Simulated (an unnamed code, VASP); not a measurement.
# InGaP2 in two plane-wave programs

Wanted: the spread between two codes on one cell, functional and k mesh. Of the first pair: The structure shown is the start of the unnamed-code relaxation below; VASP solves that cell, so the two are compared at the walk's first step.

Calculated with the unnamed code; plane waves, with VASP 6.6.1 beside it; LDA.

**1. The structure**

The cell holds 16 atoms: 4 Ga, 8 P and 4 In. Cell: a = 4.072 Å, b = 4.072 Å, c = 22.171 Å, α = 90.0°, β = 90.0°, γ = 90.0°. It derives from GaP and InP. As first built, before any earlier steps moved the atoms or strained the cell (in the runner's words): kind superlattice; a GaP; b InP; planes_each 8; in_plane_lattice_ang 5.7584; series ['offset GaP InP', 5.7584, 'in-plane lattice (Å)']. The structure's axis is c.

Structure file:

```cif
data_structure
_symmetry_space_group_name_H-M 'P 1'
_symmetry_Int_Tables_number 1
_cell_length_a 4.0718
_cell_length_b 4.0718
_cell_length_c 22.1715
_cell_angle_alpha 90.000
_cell_angle_beta 90.000
_cell_angle_gamma 90.000
_cell_volume 367.59
loop_
_atom_site_label
_atom_site_type_symbol
_atom_site_fract_x
_atom_site_fract_y
_atom_site_fract_z
_atom_site_occupancy
Ga1 Ga 0.00000 0.00000 0.00000 1
Ga2 Ga 0.50000 0.50000 0.11528 1
Ga3 Ga 0.00000 0.00000 0.23056 1
Ga4 Ga 0.50000 0.50000 0.34584 1
P5 P 0.50000 0.00000 0.05764 1
P6 P 0.00000 0.50000 0.17292 1
P7 P 0.50000 0.00000 0.28820 1
P8 P 0.00000 0.50000 0.40348 1
P9 P 0.50000 0.00000 0.52848 1
P10 P 0.00000 0.50000 0.66320 1
P11 P 0.50000 0.00000 0.79792 1
P12 P 0.00000 0.50000 0.93264 1
In13 In 0.00000 0.00000 0.46112 1
In14 In 0.50000 0.50000 0.59584 1
In15 In 0.00000 0.00000 0.73056 1
In16 In 0.50000 0.50000 0.86528 1
```

**2. The unnamed code: relaxation, LDA**

The unnamed code runs on its PAW soft_1 files.

The two programs are compared at the cell with which this relaxation starts, whose forces are those of its first step.

input.yaml

```yaml
crystal:
  lattice:
    - [4.0717860111, 0.0, 0.0]
    - [0.0, 4.0717860111, 0.0]
    - [0.0, 0.0, 22.17145]
  atoms:
    - { symbol: Ga, position: [0.0, 0.0, 0.0] }
    - { symbol: P, position: [0.5, 0.0, 0.0576398646] }
    - { symbol: Ga, position: [0.5, 0.5, 0.1152797291] }
    - { symbol: P, position: [0.0, 0.5, 0.1729195937] }
    - { symbol: Ga, position: [0.0, 0.0, 0.2305594582] }
    - { symbol: P, position: [0.5, 0.0, 0.2881993228] }
    - { symbol: Ga, position: [0.5, 0.5, 0.3458391873] }
    - { symbol: P, position: [0.0, 0.5, 0.4034790519] }
    - { symbol: In, position: [0.0, 0.0, 0.4611189164] }
    - { symbol: P, position: [0.5, 0.0, 0.5284790519] }
    - { symbol: In, position: [0.5, 0.5, 0.5958391873] }
    - { symbol: P, position: [0.0, 0.5, 0.6631993228] }
    - { symbol: In, position: [0.0, 0.0, 0.7305594582] }
    - { symbol: P, position: [0.5, 0.0, 0.7979195937] }
    - { symbol: In, position: [0.5, 0.5, 0.8652797291] }
    - { symbol: P, position: [0.0, 0.5, 0.9326398646] }
kpoints:
  mp_grid: { grid: [6, 6, 2] }
scf:
  occupations: { method: fermi_dirac, width: 0.02 }
  n_extra_bands: 16
hamiltonian:
  xc: lda
  pseudopotentials: { kind: paw, paw: { folder: soft_1 }, xc_functional: pbe }
output:
  forces: true
relax:
  f_tol: 0.03
  max_steps: 40
  cell: { fix: [a, b, angles] }
```

Run with:

```console
> dft run input.yaml --threads 4 --pin off --max-ram 11264MiB --backend cpu --events-out ev --progress --plain --runs-dir out
```

Numbers of over 12 decimals in the logs are rounded to 6 here.

Output:

```text
scf.n_extra_bands = 16 over 72 filled bands (N_el = 144.0): the run solves 88 bands
Engine: dft, x86_64-unknown-linux-gnu
Pseudopotentials: kind: paw
Pseudopotential: Ga, paw, valence charge 13, recommended cutoff 420 eV (normal), soft_1/Ga.paw
Pseudopotential: P, paw, valence charge 5, recommended cutoff 420 eV (normal), soft_1/P.paw
Pseudopotential: In, paw, valence charge 13, recommended cutoff 420 eV (normal), soft_1/In.paw
Functional definition: SPW92
  exchange = slater_x
  correlation = pw_c
Crystal: 16 atoms, lattice volume = 367.590 Å³
Basis set: ecut = 420 eV, 7195 PW (Γ)
Bands: 88, of which v1, the nominal top of the filled ones, is band 72 counted from 1 (71 counted from 0)
Symmetry: 4 space group operations
Space group: Pmm2 (ITA 25), of the structure as read, at distance tolerance 7.2e-5 Å
k-points: 32 of 72
Non-local potential: Ga, projectors of the file, l = 0: 2, l = 1: 2, l = 2: 3, l = 3: 1
Non-local potential: P, projectors of the file, l = 0: 2, l = 1: 2, l = 2: 1
Non-local potential: In, projectors of the file, l = 0: 2, l = 1: 2, l = 2: 2, l = 3: 1
PAW form: soft (Blöchl's): semilocal exchange-correlation on the pseudo side does not see the compensation charge
PAW frozen core: Ga, regenerated for the run's functional, and the local potential with it (the file was generated under x = pbe(κ = 0.804, μ = 0.219515), c = pbe(β = 0.066725))
PAW frozen core: P, regenerated for the run's functional, and the local potential with it (the file was generated under x = pbe(κ = 0.804, μ = 0.219515), c = pbe(β = 0.066725))
PAW frozen core: In, regenerated for the run's functional, and the local potential with it (the file was generated under x = pbe(κ = 0.804, μ = 0.219515), c = pbe(β = 0.066725))
PAW one-centre angular grid: Ga, 590 points (default); XC on 64 Gauss nodes
PAW one-centre angular grid: P, 110 points (default); XC on 64 Gauss nodes
PAW one-centre angular grid: In, 590 points (default); XC on 64 Gauss nodes
Initial density: superposition of atomic densities (chi_scale 0.1, normalization cell, long waves kept (reshape's long-wave potential 0.68 eV rms))
Initial wavefunctions: pseudopotential atomic-orbital guess
Functional: x = slater, c = lda
SCF iter   1: F=—  HF=-42470.651407 eV  |F-HF|=—  |Δ(HF+E_count)|=         —  Δρ=3.69e-2  dr2=9.03e0  ethr=3.10e-3  ⟨swp⟩=8.5  Hψ=12569  notcnv=0  defer=26
preconditioner: auto → Resta (q_TF=auto, 2.334 Å⁻¹)  ε∞=4.1  [insulator: Δε(μ)=0.659 eV  Ē_g=13.199 eV  σ=0.020 eV  W_gap=1.00  n_scr=88 (ndim 8)  ℏωp=23.2 eV  f_vac=0.000  D(μ)=0.00/eV (n_scr^D=0)  ε∞_Penn≈4.1]
SCF iter   2: F=—  HF=-42469.073239 eV  |F-HF|=—  |Δ(HF+E_count)|=    1.58e0  Δρ=2.18e-2  dr2=2.39e0  ethr=3.10e-3  ⟨swp⟩=2.5  Hψ=4081  notcnv=0  defer=277
SCF iter   3: F=—  HF=-42468.605165 eV  |F-HF|=—  |Δ(HF+E_count)|=   4.68e-1  Δρ=4.60e-3  dr2=7.02e-2  ethr=1.66e-3  ⟨swp⟩=4.0  Hψ=5918  notcnv=0  defer=274
SCF iter   4: F=—  HF=-42468.550346 eV  |F-HF|=—  |Δ(HF+E_count)|=   5.48e-2  Δρ=2.11e-3  dr2=2.08e-2  ethr=4.88e-5  ⟨swp⟩=3.5  Hψ=5917  notcnv=0  defer=275
SCF iter   5: F=—  HF=-42468.545002 eV  |F-HF|=—  |Δ(HF+E_count)|=   5.34e-3  Δρ=6.38e-4  dr2=2.54e-3  ethr=1.44e-5  ⟨swp⟩=2.0  Hψ=5080  notcnv=0  defer=275
SCF iter   6: F=—  HF=-42468.545171 eV  |F-HF|=—  |Δ(HF+E_count)|=   1.69e-4  Δρ=2.35e-4  dr2=2.52e-4  ethr=1.76e-6  ⟨swp⟩=2.0  Hψ=4206  notcnv=0  defer=275
SCF iter   7: F=—  HF=-42468.545251 eV  |F-HF|=—  |Δ(HF+E_count)|=   7.99e-5  Δρ=3.45e-5  dr2=4.90e-6  ethr=1.75e-7  ⟨swp⟩=2.0  Hψ=4832  notcnv=0  defer=275
SCF iter   8: F=—  HF=-42468.545358 eV  |F-HF|=—  |Δ(HF+E_count)|=   1.07e-4  Δρ=2.07e-5  dr2=1.03e-6  ethr=3.41e-9  ⟨swp⟩=2.2  Hψ=4970  notcnv=0  defer=275
SCF iter   9: F=—  HF=-42468.545357 eV  |F-HF|=—  |Δ(HF+E_count)|=   8.50e-7  Δρ=6.20e-6  dr2=1.35e-7  ethr=7.18e-10  ⟨swp⟩=2.0  Hψ=4818  notcnv=0  defer=275
SCF iter  10: F=-42468.545357 eV  HF=-42468.545357 eV  |F-HF|=2.40e-10  |Δ(HF+E_count)|=   7.78e-8  Δρ=1.33e-6  dr2=9.50e-9  ethr=6.94e-11  ⟨swp⟩=4.7  Hψ=9448  notcnv=0
SCF 1 converged in 10 iterations: F = -42468.545357 eV  dr2 = 9.50e-9
  greatest PAW one-centre occupation: 0.995 electrons in one spin orbital (limit 2), on the Ga atom at site 0 (counted from 0), in its partial waves of l = 2
relax step   1: F+E_penalty+E_count = -42468.54535748 eV  Δ(F+E_penalty+E_count) = +0.000e0 eV  max|allowed force component| = 1.453e0 eV/Å  Δτ_max = 0.0000 Å  P = -2.576 GPa  Ω = 367.590 Å³  fix = [a, b, alpha, beta, gamma]  reactions: a -3.636, b -2.834 GPa  (10 SCF iters, dr2 threshold 1.00e-7 eV, accepted)
[...]
relax step   2: F+E_penalty+E_count = -42468.86637707 eV  Δ(F+E_penalty+E_count) = -3.210e-1 eV  max|allowed force component| = 2.700e-1 eV/Å  Δτ_max = 0.1479 Å  P = -1.842 GPa  Ω = 361.810 Å³  energy of the carried Pulay correction = +6.493e-4 eV  fix = [a, b, alpha, beta, gamma]  reactions: a -2.923, b -2.819 GPa  (7 SCF iters, dr2 threshold 1.60e-6 eV, accepted)
[...]
relax step   3: F+E_penalty+E_count = -42468.88032424 eV  Δ(F+E_penalty+E_count) = -1.395e-2 eV  max|allowed force component| = 9.918e-3 eV/Å  Δτ_max = 0.0401 Å  P = -2.007 GPa  Ω = 362.622 Å³  energy of the carried Pulay correction = +5.575e-4 eV  fix = [a, b, alpha, beta, gamma]  reactions: a -3.011, b -3.005 GPa  (6 SCF iters, dr2 threshold 1.60e-6 eV, accepted)
[...]
relax step   4: F+E_penalty+E_count = -42468.87980401 eV  Δ(F+E_penalty+E_count) = +5.202e-4 eV  max|allowed force component| = 9.952e-3 eV/Å  Δτ_max = 0.0000 Å  P = -2.008 GPa  Ω = 362.622 Å³  fix = [a, b, alpha, beta, gamma]  reactions: a -3.011, b -3.006 GPa  stress off target by 7.65e-3 GPa on what of the cell is left free  SCF on the basis re-selected at this cell (its energy is not comparable with the rows above)  (6 SCF iters)
basis re-selected at this cell: Δ(F+E_penalty+E_count) = +5.202e-4 eV, ΔP = -0.001 GPa vs the last step (what re-selecting the basis moved, of the pressure what is left beyond the Pulay correction that the steps carried, after the strain that the cell walked since its last selection, with what the two solves' SCF thresholds leave and, on support functions, any second-order correction that the steps lacked; it is no m [...]
SCF converged after 6 iterations
Free energy (F): -42468.879804 eV
Harris-Foulkes:  -42468.879804 eV  (|F-HF|=1.46e-11)
Internal energy: -42468.879804 eV  (E = F + TS)
E sigma→0 (E₀):  -42468.879804 eV
Fermi energy:    7.287745 eV
--- Per-component energies (eV) ---
  E_band       = -481.170257
  E_kinetic    = 1877.710953
  E_local      = -12702.486157  (includes V_loc(G=0)·N_el)
  E_nonlocal   = 1225.028878
  E_hartree    = 6510.376639
  E_xc         = -1396.355565
  E_vxc        = -1076.365494  (∫ρ·V_xc dr)
  E_paw        = -28176.591452  (= ΣΔE_a)
  E_vpaw       = -2825.811183  (= ΣTr[D̂ρ^β])
  E_aug_tail   = -0.000591  (compensation charges beyond the density's cutoff)
  E_ewald      = -9815.553386
  E_core_change = 8.990877  (= ΣΔE_core)
  E_smearing   = -0.000000  (= −TS)
  E_closure    = -0.000000  (closes the sum)
  Σ components = -42468.879804   (vs F -42468.879804, Δ=0.00e0)
--- Forces (eV/Å), atoms counted from 1 ---
  atom   1  Ga     0.00000000     0.00000000    -0.00123818
  atom   2  P      0.00000000     0.00000000     0.00995157
  atom   3  Ga     0.00000000     0.00000000     0.00524606
  atom   4  P      0.00000000     0.00000000    -0.00293667
  atom   5  Ga     0.00000000     0.00000000     0.00194128
  atom   6  P      0.00000000     0.00000000     0.00166051
  atom   7  Ga     0.00000000     0.00000000     0.00448998
  atom   8  P      0.00000000     0.00000000    -0.00761453
  atom   9  In     0.00000000     0.00000000     0.00334689
  atom  10  P      0.00000000     0.00000000     0.00117543
  atom  11  In     0.00000000     0.00000000     0.00643316
  atom  12  P      0.00000000     0.00000000    -0.00861075
  atom  13  In     0.00000000     0.00000000    -0.00606265
  atom  14  P      0.00000000     0.00000000    -0.00171827
  atom  15  In     0.00000000     0.00000000    -0.00685219
  atom  16  P      0.00000000     0.00000000     0.00077815
  max |Σ_I F_I| component: 1.02e-5 eV/Å
--- Stress (GPa, compression-positive) ---
       -3.011494       0.000000       0.000000
        0.000000      -3.005969       0.000000
        0.000000       0.000000      -0.007652
  P = ⅓ Tr σ = -2.0084 GPa (-20.084 kbar)
--- Relaxed structure (3 steps of the walk, 3 accepted, 1 SCFs on fresh bases) ---
  F+E_penalty+E_count = -42468.87980401 eV   max|allowed force component| = 9.952e-3 eV/Å   (the final SCF, on the basis selected at the relaxed cell)
  cell:  # Å, volume = 362.6223 Å³
    - [4.0717860111, 0.0, 0.0]
    - [0.0, 4.0717860111, 0.0]
    - [0.0, 0.0, 21.871807]
  atoms:
    - { symbol: Ga, position: [0.0, 0.0, -0.00478587] }
    - { symbol: P, position: [0.5, 0.0, 0.052778] }
    - { symbol: Ga, position: [0.5, 0.5, 0.110332] }
    - { symbol: P, position: [0.0, 0.5, 0.167962] }
    - { symbol: Ga, position: [0.0, 0.0, 0.225563] }
    - { symbol: P, position: [0.5, 0.0, 0.283139] }
    - { symbol: Ga, position: [0.5, 0.5, 0.340809] }
    - { symbol: P, position: [0.0, 0.5, 0.397971] }
    - { symbol: In, position: [0.0, 0.0, 0.465823] }
    - { symbol: P, position: [0.5, 0.0, 0.533226] }
    - { symbol: In, position: [0.5, 0.5, 0.600683] }
    - { symbol: P, position: [0.0, 0.5, 0.668193] }
    - { symbol: In, position: [0.0, 0.0, 0.735636] }
    - { symbol: P, position: [0.5, 0.0, 0.803047] }
    - { symbol: In, position: [0.5, 0.5, 0.870396] }
    - { symbol: P, position: [0.0, 0.5, 0.938179] }
```

It took 57 s on 4 threads of Intel Xeon Platinum 8488C (Sapphire Rapids), shared host; peak memory 1.4 GiB.

Reading the cycles: dr2 is the Hartree energy of the density residual (eV), the measure of convergence; HF is the Harris–Foulkes estimate of the energy, which meets the free energy F at convergence.

(Continued in part 2 of 2.)

[Lines on the potential files, build, host, timing and source positions are cut from VASP's logs without a mark.]

[Logs are printed without paths, hosts, clocks, repeated set-up lines and the standing remarks that a program may print on its own settings, such as how far it seeks lower states.]

[Hosts, paths, dates, database ids (printed as entryN), source tags and the programs' standing remarks are cut or masked in the printed files.]

[VASP runs that did not converge can be left out without a line of their own.]
